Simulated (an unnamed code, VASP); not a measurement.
# Hf7Al10O29 (amorphous 58HfO2-42Al2O3 (mol %)): VASP beside the unnamed code, part 2 of 2

Aim: how closely do two programs agree when they are given the same cell, functional and k mesh? Of the first pair: The structure shown is the start of the unnamed-code relaxation below; VASP solves that cell, so the two are compared at the walk's first step.

VASP 6.6.1 and the unnamed code.

So far. Step 3 (VASP: single point, PBE, start cell, pair 1): The run ends at a pressure of -3.73 GPa, with forces up to 2.7 eV/Å.

## (5) the unnamed code: relaxation, PBE

This run makes the geometry at which the two programs are then compared. The cell compared in this pair holds 1098.97 Å³, against 1130.81 Å³ for the pair before.

The structure compared here is the end of the unnamed-code relaxation.

This is the run of step 2 again, met here at its other cell.

## (6) VASP: single point, PBE, relaxed cell, pair 2

The same cell, functional, mesh and smearing now go to VASP, with its own data sets.

Input file INCAR:

```
SYSTEM = Hf7Al10O29
PREC = Accurate
ENCUT = 600
EDIFF = 1E-06
NELM = 120
ISMEAR = -1
SIGMA = 0.025
LREAL = Auto
ALGO = Normal
GGA = PE
NBANDS = 344
LASPH = .TRUE.
LORBIT = 11
LWAVE = .FALSE.
LCHARG = .FALSE.
ISIF = 2
GGA_COMPAT = .FALSE.
EFERMI = MIDGAP
NCORE = 2
```

Input file POSCAR:

```
Hf7Al10O29
1.0
   10.1537450000      0.1479370000     -0.1798960000
    0.1479370000     10.4076700000     -0.1084410000
   -0.1798960000     -0.1084410000     10.4058010000
Hf Al O
14 20 58
Direct
    0.5826000000      0.0087100000      0.0037700000
    0.3724500000      0.6659200000      0.4814200000
    0.8853600000      0.1240700000      0.4743700000
    0.8446600000      0.6564000000      0.3601900000
    0.3660300000      0.8140100000      0.2020700000
    0.3509900000      0.8873700000      0.7547200000
    0.6033900000      0.4306700000      0.5075400000
    0.5503100000      0.1498900000      0.6510500000
    0.6052600000      0.3642200000      0.9336600000
    0.0954200000      0.4225000000      0.5190000000
    0.6351200000      0.9053300000      0.3506700000
    0.3617800000      0.5949700000      0.9713100000
    0.3753500000      0.3168300000      0.3509400000
    0.0062800000      0.9524700000      0.7252700000
    0.2232800000      0.1401600000      0.5703300000
    0.2971800000      0.3377700000      0.7857900000
    0.8868600000      0.1111700000      0.1932100000
    0.1720900000      0.1227300000      0.2500900000
    0.6960000000      0.8787800000      0.6255400000
    0.5637700000      0.6682900000      0.7546100000
    0.8321500000      0.7639000000      0.9097700000
    0.0782100000      0.5220900000      0.8946700000
    0.1463900000      0.5531500000      0.2260400000
    0.8793400000      0.6140600000      0.6681500000
    0.7185700000      0.3509800000      0.2611500000
    0.0999200000      0.7264200000      0.5367600000
    0.1050500000      0.8162500000      0.9809300000
    0.8807900000      0.4891900000      0.0789300000
    0.3673700000      0.2582300000      0.0405200000
    0.6571600000      0.7047700000      0.0847700000
[... 56 atom lines left out ...]
    0.4704300000      0.2991100000      0.7847700000
    0.8327900000      0.9938800000      0.6129600000
    0.7662200000      0.2917800000      0.8348600000
    0.3588100000      0.0676700000      0.6555400000
    0.3062800000      0.2153400000      0.1865200000
    0.2509200000      0.8146600000      0.5749400000
```

Input file KPOINTS:

```
Automatic mesh
0
Gamma
1 1 1
0 0 0
```

PAW data sets: Hf_pv, Al and O (PBE family, release 64).

Started as:

```bash
mpirun -np 8 vasp_gam
```

The program printed:

```text
[... set-up lines as in an earlier step ...]
 entering main loop
       N       E                     dE             d eps       ncg     rms          rms(c)
DAV:   1     0.531936072214E+04    0.53194E+04   -0.36530E+05   696   0.181E+03
DAV:   2    -0.451530516410E+03   -0.57709E+04   -0.55490E+04   848   0.446E+02
DAV:   3    -0.911597639948E+03   -0.46007E+03   -0.45639E+03   800   0.119E+02
DAV:   4    -0.921621102092E+03   -0.10023E+02   -0.99725E+01   824   0.190E+01
[...]
DAV:  17    -0.788263938946E+03    0.29952E-06   -0.65249E-05   776   0.187E-02    0.141E-02
DAV:  18    -0.788263940119E+03   -0.11738E-05   -0.90101E-06   752   0.761E-03    0.701E-03
DAV:  19    -0.788263940371E+03   -0.25197E-06   -0.21708E-06   552   0.448E-03
   1 F= -.78826394E+03 E0= -.78826394E+03  d E =0.000000E+00
```

Parts of OUTCAR (step 6):

```text
  FREE ENERGIE OF THE ION-ELECTRON SYSTEM (eV)
  ---------------------------------------------------
  free  energy   TOTEN  =      -788.2639403713 eV

  energy  without entropy=     -788.2639403713  energy(sigma->0) =     -788.26394037
```

The run ends at a pressure of -1.57 GPa, with forces up to 0.19 eV/Å.

## (7) Comparison

What differs besides the data sets and the points named for the pairs above, as far as they apply: the data sets hold 772 valence electrons in the unnamed code (on its default PAW (the set named soft_2) files) and 548 in VASP; the cutoff is 420 eV in the unnamed code and 600 eV in VASP (PREC = Accurate, projectors in real space). Total energies have different zeros and are not compared.

Compared:

| quantity | unnamed code | VASP | difference |
| --- | --- | --- | --- |
| pressure (GPa) | -0.01 | -1.57 | +1.57 |
| gap on the k mesh (eV) | 3.921 | 3.904 | +0.017 |

Forces on 7 of the 92 atoms, those with the largest forces and the largest differences (eV/Å; atoms numbered as in POSCAR):

| atom | unnamed code x, y, z | VASP x, y, z |
| --- | --- | --- |
| O38 | -0.006, 0.001, 0.003 | -0.167, 0.041, 0.085 |
| O61 | 0.005, -0.003, -0.005 | 0.036, -0.016, -0.171 |
| O73 | -0.001, -0.002, 0.003 | 0.048, 0.003, 0.178 |
| O77 | -0.004, -0.001, -0.006 | -0.182, 0.033, -0.041 |
| O83 | -0.004, -0.004, 0.003 | 0.135, -0.071, 0.103 |
| O85 | 0.001, 0.004, -0.005 | 0.067, 0.123, -0.124 |
| O88 | 0.007, -0.010, 0.006 | 0.163, 0.055, -0.012 |

The forces differ by 60 meV/Å r.m.s., where the r.m.s. force is 0.006 eV/Å in the unnamed code and 0.061 eV/Å in VASP: the atoms lie near their places of rest in the unnamed code, so a percentage would say little (all taken over all components). A gap on the mesh is an upper bound, since the band edges may lie between its points; neither run holds spin-orbit coupling, which can move the band edges of a compound of Hf.

## (8) Results

| Quantity | Value |
| --- | --- |
| r.m.s. force difference (single point, PBE, start cell, pair 1) | 11 % of the r.m.s. force |
| r.m.s. force difference (single point, PBE, relaxed cell, pair 2) | 60 meV/Å |
| difference in pressure (single point, PBE, relaxed cell, pair 2) | 1.6 GPa |

What this shows: The r.m.s. force difference is 60 meV/Å (single point, PBE, relaxed cell, pair 2), beyond the 12 meV/Å picked in this series as the mark of a large difference. The data sets hold unlike numbers of valence electrons (772 in the unnamed code and 548 in VASP), so part of the differences may come from the potentials. What causes the difference of the single point, PBE, start cell, pair 1 pair stays open here. By the marks of this series, far apart in the single point, PBE, relaxed cell, pair 2 pair: the r.m.s. force difference, 60 meV/Å and the difference in pressure, 1.6 GPa. What causes the difference of the single point, PBE, relaxed cell, pair 2 pair stays open here. How closely two codes agree says nothing of how well the functional describes the real material.

[Lines on the potential files, build, host, timing and source positions are cut from VASP's logs without a mark.]

[Logs are printed without paths, hosts, clocks, repeated set-up lines and the standing remarks that a program may print on its own settings, such as how far it seeks lower states.]

[Hosts, paths, dates, database ids (printed as entryN), source tags and the programs' standing remarks are cut or masked in the printed files.]

[VASP runs that did not converge can be left out without a line of their own.]
